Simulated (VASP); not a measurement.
Input:

```xyz
2
Lattice="0.0000 2.2559 2.2559 2.2559 0.0000 2.2559 2.2559 2.2559 0.0000" Properties=species:S:1:pos:R:3 pbc="T T T"
Hf     0.0363     0.0971     0.0570
N      2.2196     2.1587     2.1988
```

The numbers are results of PBE GGA, VASP's PBE PAW potentials (set 64) (plane waves; VASP 6.6.1), not measurements. Settings: 400 eV cut-off, 10×10×10 Γ-centred mesh, Fermi-Dirac smearing of 0.10 eV, potentials Hf_pv N.

At this cut-off the stress carries a Pulay error, which pulls relaxed volumes low.

Task: Give the force on each atom (eV/Å).

Result: 
```tsv
atom	Fx	Fy	Fz
Hf1	-0.799	-2.374	-1.285
N2	0.799	2.374	1.285
```

Task: Give the stress tensor in GPa (positive for a compressed cell).

Result: 
```
 3.28  -0.96  -0.38
-0.96  16.51  -1.55
-0.38  -1.55   6.35
```
The pressure is its mean diagonal, 8.71 GPa.

The structure comes from a computed database's HfN entry; how it stands against other phases isn't given here. The cell was not relaxed at this level, atoms are displaced from their ideal sites. The electron count is odd and the run is not spin-polarised, which forces a metal.
